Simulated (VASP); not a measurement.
These are PBE GGA, VASP's PBE PAW potentials (set 64) (plane waves; VASP) values and carry that method's errors.

The input files of a VASP run:

INCAR:
```
SYSTEM = Na
PREC = Accurate
ENCUT = 400
EDIFF = 1E-7
NELM = 100
ALGO = Normal
LREAL = .FALSE.
LASPH = .TRUE.
ISMEAR = 0
SIGMA = 0.05
GGA = PE
LWAVE = .FALSE.
LCHARG = .FALSE.
LORBIT = 11
ICHARG = 11
```

File KPOINTS:
```
k-points along high-symmetry lines
15
Line-mode
Reciprocal
  0.000000   0.000000   0.000000 ! GAMMA
  0.500000  -0.500000   0.500000 ! H

  0.500000  -0.500000   0.500000 ! H
  0.000000  -0.000000   0.500000 ! N

  0.000000  -0.000000   0.500000 ! N
  0.000000   0.000000   0.000000 ! GAMMA

  0.000000   0.000000   0.000000 ! GAMMA
  0.250000   0.250000   0.250000 ! P

  0.250000   0.250000   0.250000 ! P
  0.500000  -0.500000   0.500000 ! H

  0.250000   0.250000   0.250000 ! P
  0.000000  -0.000000   0.500000 ! N
```

### POSCAR
```
Na
1
   -2.0793998238     2.0793998238     2.0793998238
    2.0793998238    -2.0793998238     2.0793998238
    2.0793998238     2.0793998238    -2.0793998238
Na
1
Direct
  0.0000000000   0.0000000000   0.0000000000
```

POTCAR, in this order: Na_pv (PBE.64 set). Program: vasp_std. Read from the step before: CHGCAR.

Output

File OUTCAR:
```
 ion  position               nearest neighbor table
   1  0.000  0.000  0.000-
  LATTYP: Found a body centered cubic cell.
 ALAT       =     4.1587996476
 Subroutine PRICEL returns:
 Original cell was already a primitive cell.
 Subroutine GETGRP returns: Found 48 space group operations
The static configuration has the point symmetry O_h .
The dynamic configuration has the point symmetry O_h .
 Subroutine INISYM returns: Found 48 space group operations
   k-points           NKPTS =     90   k-points in BZ     NKDIM =     90   number of bands    NBANDS=      7
   number of dos      NEDOS =    301   number of ions     NIONS =      1
   total plane-waves  NPLWV =  13824
   dimension x,y,z NGX =    24 NGY =   24 NGZ =   24
   dimension x,y,z NGXF=    48 NGYF=   48 NGZF=   48
   ions per type =               1
   PREC   = accura    normal or accurate (medium, high low for compatibility)
   ISTART =      0    job   : 0-new  1-cont  2-samecut
   ICHARG =     11    charge: 1-file 2-atom 10-const
   ISPIN  =      1    spin polarized calculation?
   LNONCOLLINEAR =      F non collinear calculations
   LSORBIT =      F    spin-orbit coupling
   INIWAV =      1    electr: 0-lowe 1-rand  2-diag
   ENCUT  =  400.0 eV  29.40 Ry    5.42 a.u.   5.87  5.87  5.87*2*pi/ulx,y,z
   NELM   =    100;   NELMIN=  2; NELMDL= -5     # of ELM steps
...
```

### OSZICAR
```
       N       E                     dE             d eps       ncg     rms          rms(c)
DAV:   1     0.173778793780E+02    0.17378E+02   -0.36106E+03  1295   0.700E+02
DAV:   2    -0.110842459912E+01   -0.18486E+02   -0.18453E+02  1337   0.131E+02
DAV:   3    -0.143778355777E+01   -0.32936E+00   -0.32936E+00  1687   0.246E+01
DAV:   4    -0.144006402963E+01   -0.22805E-02   -0.22805E-02  1568   0.170E+00
DAV:   5    -0.144009688883E+01   -0.32859E-04   -0.32859E-04  1610   0.179E-01
DAV:   6    -0.144009768513E+01   -0.79630E-06   -0.79634E-06  1624   0.236E-02
DAV:   7    -0.144009770737E+01   -0.22235E-07   -0.22411E-07  1512   0.363E-03
   1 F= -.14400977E+01 E0= -.14397677E+01  d E =-.660077E-03
```

**OUTCAR**
```
 val. band max:        1.3430575882   @ k =   0.0714   0.0714   0.4286

 cond. band min:       1.3635697855   @ k =   0.1071  -0.1071   0.5000



 k-point     1 :       0.0000    0.0000    0.0000
  band No.  band energies     occupation
      1     -24.4576      2.00000
      2     -24.4576      2.00000
      3     -24.4576      2.00000
      4      -2.9265      2.00000
      5      12.3462      0.00000
      6      12.3462      0.00000
      7      12.3463      0.00000

 k-point     2 :       0.0357   -0.0357    0.0357
  band No.  band energies     occupation
      1     -24.4585      2.00000
      2     -24.4582      2.00000
      3     -24.4582      2.00000
      4      -2.8805      2.00000
      5      11.8302      0.00000
      6      11.8302      0.00000
      7      12.3970      0.00000

 k-point     3 :       0.0714   -0.0714    0.0714
  band No.  band energies     occupation
      1     -24.4604      2.00000
      2     -24.4592      2.00000
      3     -24.4592      2.00000
      4      -2.7428      2.00000
      5      10.9586      0.00000
      6      10.9586      0.00000
      7      11.3379      0.00000

 k-point     4 :       0.1071   -0.1071    0.1071
  band No.  band energies     occupation
      1     -24.4633      2.00000
      2     -24.4608      2.00000
      3     -24.4608      2.00000
      4      -2.5143      2.00000
      5      10.0885      0.00000
      6      10.0885      0.00000
      7      10.3273      0.00000

 k-point     5 :       0.1429   -0.1429    0.1429
  band No.  band energies     occupation
      1     -24.4669      2.00000
      2     -24.4630      2.00000
      3     -24.4630      2.00000
      4      -2.1960      2.00000
      5       9.2777      0.00000
      6       9.2777      0.00000
      7       9.4020      0.00000

 k-point     6 :       0.1786   -0.1786    0.1786
  band No.  band energies     occupation
      1     -24.4710      2.00000
      2     -24.4656      2.00000
...
```

The density is held fixed in this step, so its total energy and stress have no physical meaning. The occupations and band edges come from filling only the k-points on the path, not a mesh over the whole zone, so they don't give the true Fermi level. The small gap between the printed edges isn't real either: Na is a metal.

The compound is Na in the bcc structure. It was relaxed first, which changed the volume by -7 %.
